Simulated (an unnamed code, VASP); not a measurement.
**Sb in two plane-wave programs**

Wanted: the spread between two codes on one cell, functional and k mesh. The cell is taken from a series of runs on this material, whose earlier steps may have relaxed, scaled, displaced or heated it; both programs get it as it stands.

Calculated with the unnamed code; plane waves, with VASP 6.6.1 beside it; PBE.

## (1) The structure

The cell holds 2 atoms: 2 Sb. Cell: a = 4.329 Å, b = 4.176 Å, c = 27.080 Å, α = 90.0°, β = 90.0°, γ = 121.2°. Vacuum lies along c.

## (2) VASP: zone-centre phonons, PBE, pair 1

Second derivatives magnify differences that forces hide, and they need a tight electronic threshold.

Lines of VASP's logs that name or quote its potential files are left out.

Contents of INCAR:

```
SYSTEM = Sb
PREC = Accurate
ENCUT = 500
EDIFF = 1E-08
NELM = 120
ISMEAR = 0
SIGMA = 0.01
LREAL = .FALSE.
ALGO = Normal
GGA = PE
NBANDS = 11
LORBIT = 11
LWAVE = .FALSE.
LCHARG = .FALSE.
ISIF = 2
IBRION = 8
LASPH = .TRUE.
GGA_COMPAT = .FALSE.
EFERMI = MIDGAP
NELMDL = -8
KPAR = 2
```

Contents of POSCAR:

```
Sb
1.0
    4.3294204242      0.0000000000      0.0000000000
   -2.1647102121      3.5708457818      0.0000000000
    0.0000000000      0.0000000000     27.0800000000
Sb
2
Direct
    0.3311417794      0.6622835588      0.3987528652
    0.6688582206      0.3377164412      0.3397995720
```

Contents of KPOINTS:

```
Automatic mesh
0
Gamma
9 9 1
0 0 0
```

The projector-augmented-wave data sets are Sb (PBE family, release 64).

Command:

```bash
> mpirun -np 2 vasp_std
```

Numbers of over 12 decimals in the logs are rounded to 6 here.

The program printed:

```text
[banner, memory and clock lines left out]
running    2 mpi-ranks, on    1 nodes
 distrk:  each k-point on    1 cores,    2 groups
 distr:  one band on    1 cores,    1 groups

 POSCAR found type information on POSCAR Sb
 POSCAR found :  1 types and       2 ions
 LDA part: xc-table for (Slater+PW92), standard interpolation
 POSCAR, INCAR and KPOINTS ok, starting setup
 FFT: planning ... GRIDC
 FFT: planning ... GRID_SOFT
 FFT: planning ... GRID
 WAVECAR not read
 entering main loop
       N       E                     dE             d eps       ncg     rms          rms(c)
DAV:   1     0.552813514584E+02    0.55281E+02   -0.23782E+03   550   0.527E+02
DAV:   2    -0.290959159672E+01   -0.58191E+02   -0.53679E+02   862   0.844E+01
DAV:   3    -0.805052925932E+01   -0.51409E+01   -0.51292E+01   818   0.333E+01
DAV:   4    -0.810848240038E+01   -0.57953E-01   -0.57945E-01   693   0.447E+00
DAV:   5    -0.811018031801E+01   -0.16979E-02   -0.16979E-02   764   0.895E-01
DAV:   6    -0.811024468146E+01   -0.64363E-04   -0.64363E-04   753   0.134E-01
DAV:   7    -0.811024681892E+01   -0.21375E-05   -0.21374E-05   763   0.221E-02
DAV:   8    -0.811024692768E+01   -0.10876E-06   -0.10871E-06   755   0.366E-03    0.282E+00
DAV:   9    -0.808594501267E+01    0.24302E-01   -0.12590E-02   616   0.603E-01    0.175E+00
DAV:  10    -0.807016816722E+01    0.15777E-01   -0.31959E-02   661   0.951E-01    0.102E-01
DAV:  11    -0.807014978271E+01    0.18385E-04   -0.22846E-03   712   0.253E-01    0.398E-02
DAV:  12    -0.807006042910E+01    0.89354E-04   -0.33866E-04   729   0.973E-02    0.216E-02
DAV:  13    -0.807005216530E+01    0.82638E-05   -0.36677E-05   642   0.317E-02    0.943E-03
DAV:  14    -0.807006601238E+01   -0.13847E-04   -0.31038E-05   627   0.213E-02    0.636E-03
[...]
DAV:  19    -0.807026308238E+01   -0.13000E-04   -0.63043E-07   696   0.194E-03    0.329E-04
DAV:  20    -0.807026912663E+01   -0.60443E-05   -0.16260E-07   700   0.104E-03    0.157E-04
DAV:  21    -0.807027092202E+01   -0.17954E-05   -0.31585E-08   607   0.449E-04    0.672E-05
DAV:  22    -0.807027224877E+01   -0.13267E-05   -0.30976E-08   598   0.396E-04    0.401E-05
DAV:  23    -0.807027248829E+01   -0.23952E-06   -0.25107E-09   771   0.137E-04    0.253E-05
DAV:  24    -0.807027260191E+01   -0.11362E-06   -0.11677E-09   620   0.880E-05    0.593E-06
DAV:  25    -0.807027261405E+01   -0.12147E-07    0.81753E-10   533   0.177E-05    0.395E-06
DAV:  26    -0.807027262090E+01   -0.68416E-08    0.81482E-10   477   0.137E-05
   1 F= -.80702726E+01 E0= -.80702726E+01  d E =0.000000E+00
 Linear response reoptimize wavefunctions to high precision
DAV:   1    -0.807027262148E+01   -0.58230E-09    0.86378E-10   532   0.352E-06
DAV:   2    -0.807027262150E+01   -0.22737E-10    0.86238E-10   431   0.103E-06
 Linear response DOF=           3
 Linear response progress:
  Degree of freedom:   1/  3
       N       E                     dE             d eps       ncg     rms          rms(c)
RMM:   1    -0.244233857084E-01   -0.24423E-01    0.23903E-02  1915   0.111E+00
RMM:   2    -0.237349633290E-01    0.68842E-03   -0.17444E-03  1471   0.243E-01    0.475E-02
RMM:   3    -0.237083726852E-01    0.26591E-04   -0.74711E-05  1435   0.547E-02    0.267E-02
RMM:   4    -0.236751743286E-01    0.33198E-04   -0.12973E-05  1520   0.231E-02    0.474E-03
RMM:   5    -0.236692403429E-01    0.59340E-05   -0.11096E-06  1595   0.704E-03    0.163E-03
RMM:   6    -0.236650785614E-01    0.41618E-05   -0.18581E-07  1605   0.219E-03    0.382E-04
RMM:   7    -0.236642712197E-01    0.80734E-06   -0.19750E-08  1663   0.700E-04    0.167E-04
RMM:   8    -0.236638494129E-01    0.42181E-06   -0.64424E-09  1602   0.301E-04    0.248E-05
RMM:   9    -0.236638879242E-01   -0.38511E-07   -0.10501E-12  1710   0.927E-05    0.121E-05
RMM:  10    -0.236639212175E-01   -0.33293E-07   -0.48801E-10  1634   0.435E-05    0.285E-06
RMM:  11    -0.236639169856E-01    0.42319E-08   -0.10401E-10  1735   0.129E-05    0.110E-06
 first order change of Fermi-energy  -0.20025E-03
 force on displaced ion       1 direction 1 :  -5.258   0.001   0.001
 Linear response progress:
  Degree of freedom:   2/  3
       N       E                     dE             d eps       ncg     rms          rms(c)
RMM:   1    -0.239969920816E-01   -0.23997E-01    0.21987E-02  1152   0.111E+00
RMM:   2    -0.233634109522E-01    0.63358E-03   -0.17164E-03   899   0.242E-01    0.469E-02
RMM:   3    -0.233329626587E-01    0.30448E-04   -0.73426E-05   878   0.540E-02    0.264E-02
RMM:   4    -0.232963859140E-01    0.36577E-04   -0.13105E-05   933   0.230E-02    0.472E-03
RMM:   5    -0.232907839781E-01    0.56019E-05   -0.11663E-06   962   0.696E-03    0.164E-03
RMM:   6    -0.232877778296E-01    0.30061E-05   -0.16971E-07   997   0.215E-03    0.481E-04
RMM:   7    -0.232869155847E-01    0.86224E-06   -0.21715E-08  1021   0.690E-04    0.226E-04
RMM:   8    -0.232863930498E-01    0.52253E-06   -0.48223E-09   998   0.340E-04    0.413E-05
RMM:   9    -0.232863309755E-01    0.62074E-07   -0.78055E-10  1041   0.110E-04    0.135E-05
RMM:  10    -0.232863839526E-01   -0.52977E-07   -0.30790E-10  1009   0.501E-05    0.259E-06
RMM:  11    -0.232863850917E-01   -0.11391E-08   -0.66516E-11  1058   0.125E-05    0.150E-06
 first order change of Fermi-energy  -0.30468E+00
 force on displaced ion       1 direction 2 :   0.000  -5.621   0.323
 Linear response progress:
  Degree of freedom:   3/  3
       N       E                     dE             d eps       ncg     rms          rms(c)
RMM:   1    -0.415974305463E-01   -0.41597E-01    0.28520E-02  1078   0.112E+00
RMM:   2    -0.410482696374E-01    0.54916E-03   -0.16332E-03   918   0.235E-01    0.684E-02
RMM:   3    -0.407778599294E-01    0.27041E-03   -0.16690E-04   991   0.684E-02    0.401E-02
RMM:   4    -0.405581634307E-01    0.21970E-03   -0.15365E-04  1020   0.537E-02    0.117E-02
RMM:   5    -0.405463086547E-01    0.11855E-04   -0.57552E-06  1003   0.138E-02    0.736E-03
RMM:   6    -0.405655276233E-01   -0.19219E-04   -0.21063E-06  1023   0.745E-03    0.281E-03
RMM:   7    -0.405687246739E-01   -0.31971E-05   -0.20186E-07  1023   0.224E-03    0.775E-04
RMM:   8    -0.405757121708E-01   -0.69875E-05   -0.72011E-07  1034   0.265E-03    0.412E-04
RMM:   9    -0.405793115401E-01   -0.35994E-05   -0.86813E-08  1038   0.924E-04    0.343E-04
RMM:  10    -0.405827148798E-01   -0.34033E-05   -0.24293E-07  1035   0.108E-03    0.215E-04
RMM:  11    -0.405828036564E-01   -0.88777E-07   -0.15549E-08  1062   0.247E-04    0.113E-04
RMM:  12    -0.405831691665E-01   -0.36551E-06   -0.10731E-07  1112   0.582E-04    0.678E-05
RMM:  13    -0.405832187964E-01   -0.49630E-07   -0.68455E-09  1081   0.125E-04    0.431E-05
RMM:  14    -0.405833047092E-01   -0.85913E-07   -0.22296E-08  1120   0.231E-04    0.286E-05
RMM:  15    -0.405833421132E-01   -0.37404E-07   -0.76772E-09  1061   0.356E-05    0.179E-05
RMM:  16    -0.405834226529E-01   -0.80540E-07   -0.18566E-08  1090   0.611E-05    0.810E-06
RMM:  17    -0.405834485789E-01   -0.25926E-07   -0.28686E-08  1077   0.165E-05    0.738E-06
RMM:  18    -0.405834128818E-01    0.35697E-07    0.13090E-09  1052   0.149E-05    0.172E-06
RMM:  19    -0.405834195597E-01   -0.66779E-08    0.28483E-09   955   0.318E-06    0.147E-06
 first order change of Fermi-energy   0.20336E+01
 force on displaced ion       1 direction 3 :   0.000   0.321  -8.489
 Linear response finished
```

Parts of OUTCAR (step 2):

```text
ion  position               nearest neighbor table
   1  0.331  0.662  0.399-   2 2.89   2 2.93   2 2.93
   2  0.669  0.338  0.340-   1 2.89   1 2.93   1 2.93

  LATTYP: Found a base centered orthorhombic cell.
 ALAT       =     4.3294204242
 B/A-ratio  =     1.6495721976
 C/A-ratio  =     6.2548787936

 Subroutine GETGRP returns: Found  4 space group operations
 (whereof  2 operations were pure point group operations)

The static configuration has the point symmetry C_1h.
 The point group associated with its full space group is C_2h.

 Found     25 irreducible k-points:

   k-points           NKPTS =     25   k-points in BZ     NKDIM =     25   number of bands    NBANDS=     11

   dimension x,y,z NGX =    32 NGY =   30 NGZ =  200
   dimension x,y,z NGXF=    64 NGYF=   60 NGZF=  400

   ENCUT  =  500.0 eV  36.75 Ry    6.06 a.u.   7.89  7.61 49.37*2*pi/ulx,y,z

   NELECT =      10.0000    total number of electrons

 k-points in reciprocal lattice and weights: Automatic mesh
   0.00000000  0.00000000  0.00000000       0.012
   0.11111111 -0.00000000  0.00000000       0.049
   0.22222222 -0.00000000  0.00000000       0.049
   0.33333333 -0.00000000  0.00000000       0.049
   0.44444444 -0.00000000  0.00000000       0.049
   0.00000000  0.11111111  0.00000000       0.025
   0.11111111  0.11111111  0.00000000       0.049
   0.22222222  0.11111111  0.00000000       0.049
   0.33333333  0.11111111  0.00000000       0.049
[...]
0.00000000  0.44444444  0.00000000       0.025
   0.11111111  0.44444444  0.00000000       0.025

 average (electrostatic) potential at core
       1 -95.5170       2 -95.5170

  Total       -1.2793488     -0.2831774      0.1218880      0.0000000     -0.0030416      0.0000000
  in kB       -4.8960971     -1.0837263      0.4664681      0.0000000     -0.0116403      0.0000000
  external PRESSURE =      -1.8377851 kB  Pullay stress =       0.0000000 kB

  energy-cutoff  :      500.00
  volume of cell :      418.65
      direct lattice vectors                 reciprocal lattice vectors
     4.329420424  0.000000000  0.000000000     0.230977799  0.140022849  0.000000000
    -2.164710212  3.570845782  0.000000000     0.000000000  0.280045698  0.000000000
     0.000000000  0.000000000 27.080000000     0.000000000  0.000000000  0.036927622

 POSITION                                       TOTAL-FORCE (eV/Angst)
 -----------------------------------------------------------------------------------
      0.00000      2.36491     10.79823        -0.000000     -0.001933      0.077573
      2.16471      1.20593      9.20177         0.000000      0.001933     -0.077573
 -----------------------------------------------------------------------------------
    total drift:                               -0.000000     -0.000000      0.000001

 Eigenvectors and eigenvalues of the dynamical matrix
 ----------------------------------------------------

   1 f  =    5.850370 THz    36.758959 2PiTHz  195.147339 cm-1    24.195175 meV
             X         Y         Z           dx          dy          dz
      0.000000  2.364912 10.798228     0.000000   -0.077918    0.702801
      2.164710  1.205933  9.201772    -0.000000    0.077918   -0.702801

   2 f  =    4.735481 THz    29.753902 2PiTHz  157.958629 cm-1    19.584365 meV
             X         Y         Z           dx          dy          dz
      0.000000  2.364912 10.798228     0.000000   -0.702801   -0.077918
      2.164710  1.205933  9.201772    -0.000000    0.702801    0.077918

   3 f  =    4.594416 THz    28.867564 2PiTHz  153.253206 cm-1    19.000967 meV
             X         Y         Z           dx          dy          dz
      0.000000  2.364912 10.798228     0.707107    0.000000    0.000000
      2.164710  1.205933  9.201772    -0.707107   -0.000000   -0.000000

   4 f  =    0.000000 THz     0.000000 2PiTHz    0.000000 cm-1     0.000000 meV
             X         Y         Z           dx          dy          dz
      0.000000  2.364912 10.798228    -0.041696   -0.128953    0.693997
      2.164710  1.205933  9.201772    -0.041696   -0.128953    0.693997

   5 f/i=    0.000000 THz     0.000000 2PiTHz    0.000002 cm-1     0.000000 meV
             X         Y         Z           dx          dy          dz
      0.000000  2.364912 10.798228     0.514253    0.470676    0.118354
      2.164710  1.205933  9.201772     0.514253    0.470676    0.118354

   6 f/i=    0.000000 THz     0.000000 2PiTHz    0.000002 cm-1     0.000000 meV
             X         Y         Z           dx          dy          dz
      0.000000  2.364912 10.798228     0.483534   -0.511698   -0.066029
      2.164710  1.205933  9.201772     0.483534   -0.511698   -0.066029

 ELASTIC MODULI CONTR FROM IONIC RELAXATION (kBar)
 Direction    XX          YY          ZZ          XY          YZ          ZX
 --------------------------------------------------------------------------------
 XX         -26.6058     -9.0634    -39.6158      0.0000    -17.2919      0.0000
 YY          -9.0634    -27.9688    -37.3141     -0.0000     24.1852     -0.0000
 ZZ         -39.6158    -37.3141    -81.7892      0.0000      3.0437      0.0000
 XY           0.0000     -0.0000      0.0000     -5.3089      0.0000    -16.0371
 YZ         -17.2919     24.1852      3.0437      0.0000    -47.5931      0.0000
 ZX           0.0000     -0.0000      0.0000    -16.0371      0.0000    -48.4446
 --------------------------------------------------------------------------------
```

## (3) the unnamed code: zone-centre phonons, PBE, pair 1

The unnamed code runs on its PAW soft_1 files.

The same cell, functional and mesh now go to the unnamed code, which takes its cutoff from its data sets.

Contents of input.yaml:

```yaml
crystal:
  lattice:
    - [4.3294204242, 0.0, 0.0]
    - [-2.1647102121, 3.5708457818, 0.0]
    - [0.0, 0.0, 27.08]
  atoms:
    - { symbol: Sb, position: [0.3311417794, 0.6622835588, 0.3987528652] }
    - { symbol: Sb, position: [0.6688582206, 0.3377164412, 0.339799572] }
  periodic: [true, true, false]
kpoints:
  mp_grid: { grid: [9, 9, 1] }
hamiltonian:
  xc: pbe
  pseudopotentials: { kind: paw, paw: { folder: soft_1 } }
scf:
  occupations: { method: fixed }
output:
  eigenvalues: true
phonons:
  method: dfpt
```

Command:

```bash
> dft run input.yaml --threads 4 --pin off --max-ram 16384MiB --backend cpu --events-out ev --progress --plain --runs-dir out
```

The program printed:

```text
Warning: crystal.symmetry: narrowed to the stabiliser of the run's FFT grids — unitary ops 4 → 2. A phonons.method: dfpt run fills in the rows of the dynamical matrix that it does not solve by its symmetry operations, which is exact only for operations that map its FFT grids onto themselves: filled in by any other, the frequencies could depend on the order in which like atoms are typed, or, by more than the grids' own error, on where the crystal sits among the grids' points. Excluded: 2 operations. The run can therefore solve more perturbations, solve them on more k-points, or both, and cost more. [rest of the remark cut]
Engine: dft, aarch64-unknown-linux-gnu
Pseudopotentials: kind: paw
Pseudopotential: Sb, paw, valence charge 15, recommended cutoff 420 eV (normal), soft_1/Sb.paw
Functional definition: PBE
  parameter kappa = 0.804
  parameter beta = 0.066725
  exchange = pbe_x(kappa = kappa, mu = beta*pi^2/3)
  correlation = pbe_c(beta = beta)
Crystal: 2 atoms, lattice volume = 418.648 Å³
Basis set: ecut = 420 eV, 8123 PW (Γ), exchange–correlation on 60×60×384 points (8 copies of the dense FFT grid, shifted against one another)
Bands: 19, of which v1, the nominal top of the filled ones, is band 15 counted from 1 (14 counted from 0)
Symmetry: 4 space group operations
k-points: 25 of 81 (irreducible under 2 space group operations, time reversal used)
Non-local potential: Sb, projectors of the file, l = 0: 2, l = 1: 2, l = 2: 2, l = 3: 1
PAW form: soft (Blöchl's): semilocal exchange-correlation on the pseudo side does not see the compensation charge
PAW one-centre angular grid: Sb, 590 points (default); XC on 64 Gauss nodes
Initial density: superposition of atomic densities (neutral atoms: chi_scale 0, normalization atom)
Initial wavefunctions: pseudopotential atomic-orbital guess
Functional: x = pbe(κ = 0.804, μ = 0.219515), c = pbe(β = 0.066725)
iter 1 solved again at ethr=7.44e-4 eV; its pass at ethr=3.10e-3 eV (dr2=2.23e-1 eV) is discarded
SCF iter   1: F=—  HF=-12968.982894 eV  |F-HF|=—  |Δ(HF+E_count)|=         —  Δρ=7.41e-3  dr2=2.26e-1  ethr=7.44e-4  ⟨swp⟩=2.0  Hψ=3403  notcnv=0  defer=42
preconditioner: auto → Resta (q_TF=auto, 1.758 Å⁻¹)  ε∞=1.5  [insulator: Δε(μ)=1.226 eV  Ē_g=7.850 eV  n_scr=26 (ndim 8)  ℏωp=5.7 eV  f_vac=0.770  ε∞_Penn≈1.5  vacuum switching on, ρ_ref=4.5e-3 e/Å³]
SCF iter   2: F=—  HF=-12968.961145 eV  |F-HF|=—  |Δ(HF+E_count)|=   2.17e-2  Δρ=3.87e-3  dr2=5.71e-2  ethr=7.44e-4  ⟨swp⟩=2.0  Hψ=570  notcnv=0  defer=45
SCF iter   3: F=—  HF=-12968.958932 eV  |F-HF|=—  |Δ(HF+E_count)|=   2.21e-3  Δρ=4.03e-4  dr2=3.43e-4  ethr=1.90e-4  ⟨swp⟩=3.9  Hψ=935  notcnv=0  defer=49
SCF iter   4: F=—  HF=-12968.959048 eV  |F-HF|=—  |Δ(HF+E_count)|=   1.16e-4  Δρ=1.05e-4  dr2=6.95e-5  ethr=1.14e-6  ⟨swp⟩=3.1  Hψ=1026  notcnv=0  defer=50
SCF iter   5: F=—  HF=-12968.959028 eV  |F-HF|=—  |Δ(HF+E_count)|=   2.04e-5  Δρ=2.52e-5  dr2=3.06e-6  ethr=2.32e-7  ⟨swp⟩=3.0  Hψ=982  notcnv=0  defer=50
SCF iter   6: F=—  HF=-12968.958979 eV  |F-HF|=—  |Δ(HF+E_count)|=   4.88e-5  Δρ=6.63e-6  dr2=1.64e-7  ethr=1.02e-8  ⟨swp⟩=3.0  Hψ=978  notcnv=0  defer=49
SCF iter   7: F=—  HF=-12968.958979 eV  |F-HF|=—  |Δ(HF+E_count)|=   1.44e-7  Δρ=1.57e-6  dr2=1.34e-8  ethr=5.45e-10  ⟨swp⟩=3.0  Hψ=925  notcnv=0  defer=49
SCF iter   8: F=—  HF=-12968.958979 eV  |F-HF|=—  |Δ(HF+E_count)|=   1.42e-9  Δρ=3.79e-7  dr2=4.73e-10  ethr=4.47e-11  ⟨swp⟩=3.0  Hψ=936  notcnv=0  defer=49
SCF iter   9: F=-12968.958979 eV  HF=-12968.958979 eV  |F-HF|=3.27e-11  |Δ(HF+E_count)|=  4.00e-10  Δρ=6.19e-8  dr2=2.92e-11  ethr=1.00e-12  ⟨swp⟩=22.4  Hψ=4860  notcnv=0
SCF 1 converged in 9 iterations: F = -12968.958979 eV  dr2 = 2.92e-11
  greatest PAW one-centre occupation: 0.996 electrons in one spin orbital (limit 2), on the Sb atom at site 1 (counted from 0), in its partial waves of l = 2
DFPT response loops at Γ: preconditioner auto → none (the input reference at scf.mixing.eps_inf says where Resta's filter doesn't serve); β = 0.50; Broyden in place of MSR1
SCF converged after 9 iterations
Free energy (F): -12968.958979 eV
Harris-Foulkes:  -12968.958979 eV  (|F-HF|=3.27e-11)
Internal energy: -12968.958979 eV  (E = F + TS)
E sigma→0 (E₀):  -12968.958979 eV
Fermi energy:    -4.937874 eV
--- Per-component energies (eV) ---
  E_band       = -758.635048
  E_kinetic    = 322.976529
  E_local      = -33338.310157  (includes V_loc(G=0)·N_el)
  E_nonlocal   = 779.082539
  E_hartree    = 16185.167273
  E_xc         = -196.030623
  E_vxc        = -179.110216  (∫ρ·V_xc dr)
  E_paw        = -9086.917103  (= ΣΔE_a)
  E_vpaw       = -713.609018  (= ΣTr[D̂ρ^β])
  E_aug_tail   = 0.000277  (compensation charges beyond the density's cutoff)
  E_ewald      = 12365.072286
  E_smearing   = -0.000000  (= −TS)
  E_closure    = -0.000000  (closes the sum)
  Σ components = -12968.958979   (vs F -12968.958979, Δ=0.00e0)
--- Band table (eV; the first three rows and the last of 25) ---
  k-point 0: bands = [... 11 lower, -11.0703, -5.2690, -5.2563, -4.9379, -3.7086, -2.3752, -2.1345, -0.5074]
  k-point 1: bands = [... 11 lower, -11.0874, -5.9501, -5.5324, -5.2105, -3.2279, -2.1085, -2.1063, -0.3508]
  k-point 2: bands = [... 11 lower, -11.2401, -7.1013, -6.0580, -5.2213, -3.6551, -1.7176, -1.4951, -0.0048]
  k-point 24: bands = [... 11 lower, -12.0809, -7.4514, -7.3540, -5.6761, -2.5153, -2.2566, -1.0353, 0.9584]
--- Phonons (Γ-DFPT): 6 representative perturbations + reference, on 25 of 81 k-points (Σ response iterations 19) ---
  ASR residual: 2.092e-4 → 0.000e0 eV/Å²; symmetrization residual: 1.023e-6 eV/Å²
  The last average, over the group as it would stand without the narrowing to the FFT grids, took up to 1.776e-15 eV/Å² of the zone centre's force constants
  ASR residual per site (eV/Å²): 2.09e-4 1.48e-4
  Γ frequencies (cm⁻¹): 0.00 0.00 0.00 151.46 156.20 192.02
  non-analytic LO–TO correction: not included (Born effective charges unavailable; polar crystals: no LO–TO splitting at Γ)
```

The job ended after 33 s (4 threads of Arm Neoverse V1, shared host; peak memory 1.2 GiB).

## (4) Side by side

Known differences besides the potentials themselves: fixed occupations in the unnamed code, narrow Gaussian smearing in VASP; the unnamed code cuts the interaction across the vacuum, VASP repeats the sheet without a dipole correction; the data sets hold 30 valence electrons in the unnamed code (on its PAW soft_1 files) and 10 in VASP; the cutoff is 420 eV in the unnamed code and 500 eV in VASP. Total energies have different zeros and are not compared.

The two programs side by side:

```
             quantity  unnamed  VASP  difference
optical mode 1 (cm⁻¹)   151.5  153.3     -1.17 %
optical mode 2 (cm⁻¹)   156.2  158.0     -1.11 %
optical mode 3 (cm⁻¹)   192.0  195.1     -1.60 %
```

Modes are paired by rising frequency, not by their patterns, so a pair may set unlike modes beside each other; they are those without the splitting of longitudinal modes. Where the cell holds vacuum, a pressure given here is an average over it and none of the material.

[end of part 1 of 2]

[Lines on the potential files, build, host, timing and source positions are cut from VASP's logs without a mark.]

[Logs are printed without paths, hosts, clocks, repeated set-up lines and the standing remarks that a program may print on its own settings, such as how far it seeks lower states.]

[Hosts, paths, dates, database ids (printed as entryN), source tags and the programs' standing remarks are cut or masked in the printed files.]

[VASP runs that did not converge can be left out without a line of their own.]
